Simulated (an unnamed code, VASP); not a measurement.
**Cross-check of Zr2NO2 between VASP and the unnamed code**

Aim: how closely do two programs agree when they are given the same cell, functional and k mesh? The cell is taken from a series of runs on this material, whose earlier steps may have relaxed, scaled, displaced or heated it; both programs get it as it stands.

Method: plane waves, with VASP 6.6.1 beside it; PBEsol, in the unnamed code.

### 1. Set-up

The cell holds 5 atoms: 1 N, 2 Zr and 2 O. Cell: a = 3.229 Å, b = 3.229 Å, c = 32.600 Å, α = 90.0°, β = 90.0°, γ = 120.0°. Vacuum lies along c.

### 2. The unnamed code: zone-centre phonons, PBEsol

The unnamed code runs on its PAW soft_1 files.

Second derivatives magnify differences that forces hide, and they need a tight electronic threshold.

File input.yaml:

```yaml
crystal:
  lattice:
    - [3.229210124, 0.0, 0.0]
    - [-1.614605062, 2.7965780016, 0.0]
    - [0.0, 0.0, 32.6]
  atoms:
    - { symbol: "N", position: [0.0, 0.0, 0.3067484663] }
    - { symbol: Zr, position: [0.3333333333, 0.6666666667, 0.3479127942] }
    - { symbol: Zr, position: [0.6666666667, 0.3333333333, 0.2655841384] }
    - { symbol: O, position: [0.6666666667, 0.3333333333, 0.3776604767] }
    - { symbol: O, position: [0.3333333333, 0.6666666667, 0.2358364559] }
  periodic: [true, true, false]
kpoints:
  mp_grid: { grid: [12, 12, 1] }
hamiltonian:
  xc: pbesol
  pseudopotentials: { kind: paw, paw: { folder: soft_1 }, xc_functional: pbe }
scf:
  occupations: { method: methfessel_paxton, width: 0.2 }
output:
  eigenvalues: true
phonons:
  method: dfpt
```

Run with:

```console
> dft run input.yaml --threads 4 --pin off --max-ram 16384MiB --backend cpu --events-out ev --progress --plain --runs-dir out
```

Numbers of over 12 decimals in the logs are rounded to 6 here.

The program printed:

```text
Warning: crystal.symmetry: narrowed to the stabiliser of the run's FFT grids — unitary ops 12 → 6. A phonons.method: dfpt run fills in the rows of the dynamical matrix that it does not solve by its symmetry operations, which is exact only for operations that map its FFT grids onto themselves: filled in by any other, the frequencies could depend on the order in which like atoms are typed, or, by more than the grids' own error, on where the crystal sits among the grids' points. Excluded: 6 operations. The run can therefore solve more perturbations, solve them on more k-points, or both, and cost more. [rest of the remark cut]
Engine: dft, aarch64-unknown-linux-gnu
Pseudopotentials: kind: paw
Pseudopotential: N, paw, valence charge 5, recommended cutoff 420 eV (normal), soft_1/N.paw
Pseudopotential: Zr, paw, valence charge 12, recommended cutoff 420 eV (normal), soft_1/Zr.paw
Pseudopotential: O, paw, valence charge 6, recommended cutoff 420 eV (normal), soft_1/O.paw
Functional definition: PBEsol
  exchange = pbesol_x
  correlation = pbesol_c
Crystal: 5 atoms, lattice volume = 294.402 Å³
Basis set: ecut = 420 eV, 5845 PW (Γ), exchange–correlation on 48×48×450 points (8 copies of the dense FFT grid, shifted against one another)
Bands: 26, of which v1, the nominal top of the filled ones, is band 21 counted from 1 (20 counted from 0)
Symmetry: 12 space group operations
k-points: 43 of 144 (irreducible under 2 space group operations, time reversal used)
Non-local potential: N, projectors of the file, l = 0: 2, l = 1: 2, l = 2: 1
Non-local potential: Zr, projectors of the file, l = 0: 3, l = 1: 2, l = 2: 2, l = 3: 1
Non-local potential: O, projectors of the file, l = 0: 2, l = 1: 2, l = 2: 1
PAW form: soft (Blöchl's): semilocal exchange-correlation on the pseudo side does not see the compensation charge
PAW frozen core: N, regenerated for the run's functional, and the local potential with it (the file was generated under x = pbe(κ = 0.804, μ = 0.219515), c = pbe(β = 0.066725))
PAW frozen core: Zr, regenerated for the run's functional, and the local potential with it (the file was generated under x = pbe(κ = 0.804, μ = 0.219515), c = pbe(β = 0.066725))
PAW frozen core: O, regenerated for the run's functional, and the local potential with it (the file was generated under x = pbe(κ = 0.804, μ = 0.219515), c = pbe(β = 0.066725))
PAW one-centre angular grid: N, 110 points (default); XC on 64 Gauss nodes
PAW one-centre angular grid: Zr, 590 points (default); XC on 64 Gauss nodes
PAW one-centre angular grid: O, 110 points (default); XC on 64 Gauss nodes
Initial density: superposition of atomic densities (neutral atoms: chi_scale 0, normalization atom)
Initial wavefunctions: pseudopotential atomic-orbital guess
Functional: x = pbesol(κ = 0.804, μ = 0.123457), c = pbesol(β = 0.046)
SCF iter   1: F=—  HF=-9770.941019 eV  |F-HF|=—  |Δ(HF+E_count)|=         —  Δρ=7.59e-2  dr2=2.01e1  ethr=3.10e-3  ⟨swp⟩=11.0  Hψ=8303  notcnv=0
preconditioner: auto → LDOS  [insulator: Δε(μ)=0.191 eV  Ē_g=12.206 eV  σ=0.200 eV  W_gap=0.69  n_scr=20 (ndim 8)  ℏωp=10.8 eV  f_vac=0.748  D(μ)=1.28/eV (n_scr^D=8)  ε∞_Penn≈1.8  β→1.0]
SCF iter   2: F=—  HF=-9770.317530 eV  |F-HF|=—  |Δ(HF+E_count)|=   6.23e-1  S|Δr|=    0.00e0  Δρ=8.80e-2  dr2=2.13e1  ethr=3.10e-3  ⟨swp⟩=6.4  Hψ=4162  notcnv=0  defer=31
SCF iter   3: F=—  HF=-9765.577893 eV  |F-HF|=—  |Δ(HF+E_count)|=    4.74e0  S|Δr|=    0.00e0  Δρ=7.87e-3  dr2=1.42e-1  ethr=3.10e-3  ⟨swp⟩=5.7  Hψ=4055  notcnv=0  defer=35
SCF iter   4: F=—  HF=-9765.558347 eV  |F-HF|=—  |Δ(HF+E_count)|=   1.95e-2  S|Δr|=    0.00e0  Δρ=2.15e-3  dr2=9.03e-3  ethr=3.47e-4  ⟨swp⟩=3.8  Hψ=2936  notcnv=0  defer=33
SCF iter   5: F=—  HF=-9765.557653 eV  |F-HF|=—  |Δ(HF+E_count)|=   6.95e-4  S|Δr|=    0.00e0  Δρ=5.27e-4  dr2=6.40e-4  ethr=2.20e-5  ⟨swp⟩=3.4  Hψ=2555  notcnv=0  defer=33
SCF iter   6: F=—  HF=-9765.557794 eV  |F-HF|=—  |Δ(HF+E_count)|=   1.42e-4  S|Δr|=    0.00e0  Δρ=1.49e-4  dr2=8.10e-5  ethr=1.56e-6  ⟨swp⟩=3.6  Hψ=2630  notcnv=0  defer=33
SCF iter   7: F=—  HF=-9765.557785 eV  |F-HF|=—  |Δ(HF+E_count)|=   9.42e-6  S|Δr|=    0.00e0  Δρ=3.66e-5  dr2=3.95e-6  ethr=1.98e-7  ⟨swp⟩=3.4  Hψ=2512  notcnv=0  defer=33
SCF iter   8: F=—  HF=-9765.557626 eV  |F-HF|=—  |Δ(HF+E_count)|=   1.59e-4  S|Δr|=    0.00e0  Δρ=6.84e-6  dr2=1.35e-7  ethr=9.63e-9  ⟨swp⟩=3.4  Hψ=2416  notcnv=0  defer=33
SCF iter   9: F=—  HF=-9765.557627 eV  |F-HF|=—  |Δ(HF+E_count)|=   2.42e-7  S|Δr|=    0.00e0  Δρ=2.88e-6  dr2=2.67e-8  ethr=3.29e-10  ⟨swp⟩=3.5  Hψ=2668  notcnv=0  defer=33
SCF iter  10: F=—  HF=-9765.557627 eV  |F-HF|=—  |Δ(HF+E_count)|=   5.85e-8  S|Δr|=    0.00e0  Δρ=2.71e-7  dr2=1.23e-10  ethr=6.51e-11  ⟨swp⟩=3.6  Hψ=2481  notcnv=0  defer=33
SCF iter  11: F=—  HF=-9765.557627 eV  |F-HF|=—  |Δ(HF+E_count)|=   5.12e-9  S|Δr|=    0.00e0  Δρ=9.65e-8  dr2=1.74e-11  ethr=1.00e-12  ⟨swp⟩=24.1  Hψ=12726  notcnv=0
SCF iter  12: F=-9765.557627 eV  HF=-9765.557627 eV  |F-HF|=1.16e-10  |Δ(HF+E_count)|=  2.18e-10  S|Δr|=    0.00e0  Δρ=2.47e-8  dr2=1.49e-12  ethr=1.00e-12  ⟨swp⟩=9.5  Hψ=7027  notcnv=0
SCF 1 converged in 12 iterations: F = -9765.557627 eV  dr2 = 1.49e-12
  greatest PAW one-centre occupation: 0.996 electrons in one spin orbital (limit 2), on the Zr atom at site 2 (counted from 0), in its partial waves of l = 0
DFPT response loops at Γ: preconditioner auto → none (partly filled bands, converged f_vac=0.769); β = 0.50; Broyden in place of MSR1
SCF converged after 12 iterations
Stability not checked: this state was not tested for a lower state beside it, because cold or Methfessel-Paxton smearing, or corrected tetrahedra, fill the levels in a way that the test cannot read (fill_not_monotonic; see scf.lower_state_search)
Free energy (F): -9765.557627 eV
Harris-Foulkes:  -9765.557627 eV  (|F-HF|=1.16e-10)
Internal energy: -9765.551063 eV  (E = F + TS)
E sigma→0 (E₀):  -9765.555986 eV
Entropy (-TS):   -0.006564 eV (-1.313 meV/atom)
Fermi energy:    -4.790991 eV
--- Per-component energies (eV) ---
  E_band       = -929.346096
  E_kinetic    = 1101.092914
  E_local      = -106458.081225  (includes V_loc(G=0)·N_el)
  E_nonlocal   = 289.162121
  E_hartree    = 52529.823968
  E_xc         = -510.786789
  E_vxc        = -625.294003  (∫ρ·V_xc dr)
  E_paw        = -6255.337614  (= ΣΔE_a)
  E_vpaw       = -295.876298  (= ΣTr[D̂ρ^β])
  E_aug_tail   = 0.002353  (compensation charges beyond the density's cutoff)
  E_ewald      = 49538.143094
  E_core_change = 0.430117  (= ΣΔE_core)
  E_smearing   = -0.006564  (= −TS)
  E_closure    = 0.000000  (closes the sum)
  Σ components = -9765.557627   (vs F -9765.557627, Δ=0.00e0)
--- Band table (eV; the first three rows and the last of 43) ---
  k-point 0: bands = [... 17 lower, -8.3298, -7.8541, -7.8541, -4.3275, -4.3275, -3.9808, -2.6481, -2.6481, ... 1 higher]
  k-point 1: bands = [... 17 lower, -8.2815, -8.1500, -8.0125, -4.4010, -4.0984, -3.9706, -2.6083, -2.4924, ... 1 higher]
  k-point 2: bands = [... 17 lower, -9.0676, -8.3321, -8.0154, -4.7849, -3.6407, -3.5974, -2.4006, -2.2740, ... 1 higher]
  k-point 42: bands = [... 17 lower, -9.3204, -8.7766, -8.7740, -4.3344, -3.5733, -2.5286, -2.2735, -1.5796, ... 1 higher]
--- Phonons (Γ-DFPT): 10 representative perturbations + reference, on 43 of 144 k-points (Σ response iterations 56) ---
  ASR residual: 7.129e-5 → 0.000e0 eV/Å²; symmetrization residual: 8.776e-6 eV/Å²
  The last average, over the group as it would stand without the narrowing to the FFT grids, took up to 6.517e-7 eV/Å² of the zone centre's force constants
  ASR residual per site (eV/Å²): 7.13e-5 2.28e-5 2.23e-5 1.09e-5 1.05e-5
  Γ frequencies (cm⁻¹): 0.00 0.00 0.00 93.17 93.17 229.46 298.72 298.72 371.44 371.44 477.54 477.54 524.61 535.48 591.08
  non-analytic LO–TO correction: not included (Born effective charges unavailable; polar crystals: no LO–TO splitting at Γ)
```

Run time: 1.9 min. Hardware: 4 threads of Arm Neoverse V2, shared host; peak memory 1.5 GiB.

(Continued in part 2 of 3.)

[Lines on the potential files, build, host, timing and source positions are cut from VASP's logs without a mark.]

[Logs are printed without paths, hosts, clocks, repeated set-up lines and the standing remarks that a program may print on its own settings, such as how far it seeks lower states.]

[Hosts, paths, dates, database ids (printed as entryN), source tags and the programs' standing remarks are cut or masked in the printed files.]

[VASP runs that did not converge can be left out without a line of their own.]
